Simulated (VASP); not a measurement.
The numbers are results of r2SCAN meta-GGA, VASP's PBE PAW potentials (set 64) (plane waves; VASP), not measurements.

The input files of a VASP run:

File KPOINTS:
```
Automatic
0
Gamma
  6 6 8
```

**INCAR**
```
SYSTEM = MnO2
PREC = Accurate
ENCUT = 520
EDIFF = 1E-6
NELM = 100
ALGO = Normal
LREAL = .FALSE.
LASPH = .TRUE.
ISMEAR = 0
SIGMA = 0.05
METAGGA = R2SCAN
LMIXTAU = .TRUE.
LMAXMIX = 4
ISPIN = 2
MAGMOM = 2.8 -2.8 0.0 0.0 0.0 0.0
LORBIT = 11
LWAVE = .FALSE.
LCHARG = .FALSE.
ISIF = 2
```

**POSCAR**
```
MnO2
1
    4.4039799344     0.0000000000     0.0000000000
    0.0000000000     4.4039799344     0.0000000000
    0.0000000000     0.0000000000     2.8666806015
Mn O
2 4
Direct
  0.0000000000   0.0000000000   0.0000000000
  0.5000000000   0.5000000000   0.5000000000
  0.3050075777   0.3050075777   0.0000000000
  0.8050075777   0.1949924223   0.5000000000
  0.1949924223   0.8050075777   0.5000000000
  0.6949924223   0.6949924223   0.0000000000
```

POTCAR, in this order: Mn_pv O (PBE.64 set). Program: vasp_std.

Output

### OUTCAR
```
 ion  position               nearest neighbor table
   1  0.000  0.000  0.000-   4 1.88   5 1.88   4 1.88   5 1.88   3 1.90   6 1.90
   2  0.500  0.500  0.500-   3 1.88   6 1.88   3 1.88   6 1.88   5 1.90   4 1.90
   3  0.305  0.305  0.000-   2 1.88   2 1.88   1 1.90
   4  0.805  0.195  0.500-   1 1.88   1 1.88   2 1.90
   5  0.195  0.805  0.500-   1 1.88   1 1.88   2 1.90
   6  0.695  0.695  0.000-   2 1.88   2 1.88   1 1.90
  LATTYP: Found a simple tetragonal cell.
 ALAT       =     4.4039799344
 C/A-ratio  =     0.6509295329
 Subroutine PRICEL returns:
 Original cell was already a primitive cell.
 Subroutine GETGRP returns: Found 16 space group operations
The static configuration has the point symmetry D_2h.
 The point group associated with its full space group is D_4h.
The dynamic configuration has the point symmetry D_2h.
The overall configuration has the point symmetry D_2h.
 Subroutine INISYM returns: Found 16 space group operations
 Subroutine IBZKPT returns following result:
 Found     50 irreducible k-points:

 Following reciprocal coordinates:
            Coordinates               Weight
  0.000000  0.000000  0.000000      1.000000
  0.166667  0.000000  0.000000      4.000000
  0.333333  0.000000  0.000000      4.000000
  0.500000  0.000000  0.000000      2.000000
  0.166667  0.166667  0.000000      4.000000
  0.333333  0.166667  0.000000      8.000000
  0.500000  0.166667  0.000000      4.000000
  0.333333  0.333333  0.000000      4.000000
  0.500000  0.333333  0.000000      4.000000
  0.500000  0.500000  0.000000      1.000000
  0.000000  0.000000  0.125000      2.000000
  0.166667  0.000000  0.125000      8.000000
  0.333333  0.000000  0.125000      8.000000
  0.500000  0.000000  0.125000      4.000000
  0.166667  0.166667  0.125000      8.000000
  0.333333  0.166667  0.125000     16.000000
  0.500000  0.166667  0.125000      8.000000
...
```

OSZICAR:
```
       N       E                     dE             d eps       ncg     rms          rms(c)
DAV:   1     0.645060868573E+03    0.64506E+03   -0.29053E+04  6120   0.205E+03
DAV:   2    -0.727512265424E+01   -0.65234E+03   -0.61694E+03  6378   0.585E+02
DAV:   3    -0.916385206685E+02   -0.84363E+02   -0.82295E+02  7800   0.200E+02
DAV:   4    -0.948797366548E+02   -0.32412E+01   -0.30021E+01  6666   0.360E+01
DAV:   5    -0.949423032889E+02   -0.62567E-01   -0.62549E-01  6508   0.556E+00    0.454E+01
DAV:   6    -0.717481939901E+02    0.23194E+02   -0.15663E+02  7556   0.124E+02    0.410E+01
DAV:   7    -0.660694680704E+02    0.56787E+01   -0.75141E+01  7556   0.977E+01    0.188E+01
DAV:   8    -0.650583922903E+02    0.10111E+01   -0.59295E+00  7002   0.280E+01    0.740E+00
DAV:   9    -0.653953968927E+02   -0.33700E+00   -0.19704E+00  6758   0.136E+01    0.424E+00
DAV:  10    -0.654365750617E+02   -0.41178E-01   -0.26225E-01  6510   0.540E+00    0.151E+00
DAV:  11    -0.655061376805E+02   -0.69563E-01   -0.94085E-02  7478   0.301E+00    0.490E-01
DAV:  12    -0.655069864483E+02   -0.84877E-03   -0.81070E-03  6168   0.768E-01    0.196E-01
DAV:  13    -0.655077343494E+02   -0.74790E-03   -0.55848E-04  6572   0.291E-01    0.646E-02
DAV:  14    -0.655077083351E+02    0.26014E-04   -0.24506E-04  6834   0.118E-01    0.525E-02
DAV:  15    -0.655078036757E+02   -0.95341E-04   -0.50678E-05  6798   0.751E-02    0.146E-02
DAV:  16    -0.655077948151E+02    0.88606E-05   -0.79413E-06  6026   0.242E-02    0.708E-03
DAV:  17    -0.655077943649E+02    0.45013E-06   -0.10834E-06  3030   0.101E-02
   1 F= -.65507794E+02 E0= -.65507794E+02  d E =-.786154E-08  mag=     0.0000
```

**OUTCAR**
```
------------------------ aborting loop because EDIFF is reached ----------------------------------------
  FORCE on cell =-STRESS in cart. coord.  units (eV):
  Direction    XX          YY          ZZ          XY          YZ          ZX
  --------------------------------------------------------------------------------------
  Total       -0.7306447     -0.7306447     -0.3820101     -0.0000000      0.0000000      0.0000000
  in kB      -21.0545919    -21.0545919    -11.0081797     -0.0000000      0.0000000      0.0000000
  external PRESSURE =     -17.7057878 kB  Pullay stress =       0.0000000 kB
  volume of cell :       55.60
      direct lattice vectors                 reciprocal lattice vectors
     4.403979934  0.000000000  0.000000000     0.227067338  0.000000000  0.000000000
     0.000000000  4.403979934  0.000000000     0.000000000  0.227067338  0.000000000
     0.000000000  0.000000000  2.866680602     0.000000000  0.000000000  0.348835514
 POSITION                                       TOTAL-FORCE (eV/Angst)
 -----------------------------------------------------------------------------------
      0.00000      0.00000      0.00000        -0.000000      0.000000      0.000000
      2.20199      2.20199      1.43334        -0.000000      0.000000      0.000000
      1.34325      1.34325      0.00000        -0.027925     -0.027925      0.000000
      3.54524      0.85874      1.43334        -0.027925      0.027925      0.000000
      0.85874      3.54524      1.43334         0.027925     -0.027925      0.000000
      3.06073      3.06073      0.00000         0.027925      0.027925     -0.000000
 -----------------------------------------------------------------------------------
    total drift:                               -0.000000      0.000000      0.000000
  FREE ENERGIE OF THE ION-ELECTRON SYSTEM (eV)
  ---------------------------------------------------
  free  energy   TOTEN  =       -65.5077943649 eV

  energy  without entropy=      -65.5077943571  energy(sigma->0) =      -65.50779436

 total charge

# of ion       s       p       d       tot
------------------------------------------
    1        0.381   6.466   4.834  11.681
    2        0.381   6.466   4.834  11.681
    3        1.573   3.496   0.000   5.070
    4        1.573   3.496   0.000   5.070
    5        1.573   3.496   0.000   5.070
    6        1.573   3.496   0.000   5.070
--------------------------------------------------
tot          7.055  26.917   9.668  43.639

 magnetization (x)

# of ion       s       p       d       tot
------------------------------------------
    1        0.011   0.023   2.677   2.711
    2       -0.011  -0.023  -2.677  -2.711
    3       -0.002  -0.044   0.000  -0.046
    4        0.002   0.044   0.000   0.046
    5        0.002   0.044   0.000   0.046
    6       -0.002  -0.044   0.000  -0.046
--------------------------------------------------
tot          0.000   0.000  -0.000  -0.000
```
(Selected blocks of OUTCAR.)

File OUTCAR:
```
 val. band max:        4.8247401429   @ k =   0.5000   0.5000   0.0000

 cond. band min:       5.1480619758   @ k =   0.5000   0.5000   0.0000


 Fermi energy:         4.9839301522

 spin component 1

 k-point     1 :       0.0000    0.0000    0.0000
  band No.  band energies     occupation
      1     -47.9353      1.00000
      2     -47.8741      1.00000
      3     -47.8042      1.00000
      4     -44.0578      1.00000
      5     -43.9823      1.00000
      6     -43.9781      1.00000
      7     -15.8981      1.00000
      8     -14.0606      1.00000
      9     -13.7190      1.00000
     10     -13.6071      1.00000
     11      -2.9750      1.00000
     12      -2.0735      1.00000
     13      -1.5281      1.00000
     14      -0.8090      1.00000
     15      -0.4458      1.00000
     16       0.9731      1.00000
     17       1.0582      1.00000
     18       1.5293      1.00000
     19       1.9466      1.00000
     20       2.0730      1.00000
     21       2.8589      1.00000
     22       3.3819      1.00000
     23       3.9046      1.00000
     24       3.9912      1.00000
     25       4.5803      1.00000
     26       5.1485      0.00000
     27       5.9583      0.00000
     28       6.6057      0.00000
     29       7.5995      0.00000
     30       8.5526      0.00000

 k-point     2 :       0.1667    0.0000    0.0000
  band No.  band energies     occupation
      1     -47.9353      1.00000
      2     -47.8741      1.00000
      3     -47.8042      1.00000
      4     -44.0578      1.00000
      5     -43.9824      1.00000
      6     -43.9782      1.00000
      7     -15.7908      1.00000
      8     -14.1848      1.00000
      9     -13.7309      1.00000
     10     -13.6315      1.00000
     11      -2.8024      1.00000
     12      -1.9654      1.00000
     13      -1.3495      1.00000
     14      -0.8058      1.00000
     15      -0.4008      1.00000
     16       0.7377      1.00000
...
```

The compound is MnO2 in the rutile structure. The cell and positions are held fixed and are not at the minimum for this run: about -21 kB is left along a and b, and -11 kB along c. The spins are in a collinear antiferromagnetic order, a simplification of the spiral order of the real material.
